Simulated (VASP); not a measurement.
SiO₂ (quartz) is relaxed at rising pressure, each step from the one before. Symmetry mostly holds the structure type, and other phases were not tried. The mesh follows the cell, and a change of mesh leaves a small step in the series.

Input:

```cif
data_O6Si3
_chemical_formula_sum 'Si3 O6'
_space_group_name_H-M_alt 'P3221'
_space_group_IT_number 154
_space_group_name_Hall 'P 32 2"'
_cell_length_a 4.95282
_cell_length_b 4.95282
_cell_length_c 5.44443
_cell_angle_alpha 90.000
_cell_angle_beta 90.000
_cell_angle_gamma 120.000
loop_
_atom_site_label
_atom_site_type_symbol
_atom_site_symmetry_multiplicity
_atom_site_Wyckoff_symbol
_atom_site_fract_x
_atom_site_fract_y
_atom_site_fract_z
_atom_site_occupancy
Si1 Si 3 a 0.53008 0.53008 0.00000 1
O1 O 6 c 0.26724 0.41258 0.21453 1
```

All values below come from PBEsol GGA, VASP's PBE PAW potentials (set 64) (plane waves; VASP). Settings: 620 eV cut-off, 5×5×4 Γ-centred mesh, Gaussian smearing of 0.050 eV, potentials Si O.

| P (GPa) | V (Å³/atom) | H − H(0) (eV/atom) | space group | k-mesh |
|---|---|---|---|---|
| 0 | 12.85 | 0.000 | P3_221 | 5×5×4 |
| 5 | ? | ? | P3_221 | 6×6×4 |
| 10 | 10.63 | 0.725 | P3_221 | 6×6×4 |
| 20 | 9.55 | 1.356 | P3_221 | 6×6×5 |
| 30 | ? | ? | P3_221 | 6×6×5 |
| 45 | 8.09 | 2.724 | P3_221 | 6×6×5 |

Problem. Fill in the missing entries.

Solution. 
- 5, V (Å³/atom): 11.46
- 5, H − H(0) (eV/atom): 0.380
- 30, V (Å³/atom): 8.82
- 30, H − H(0) (eV/atom): 1.931

Pressures at which the relaxation failed are left out.

The compound is SiO2 in the quartz structure.
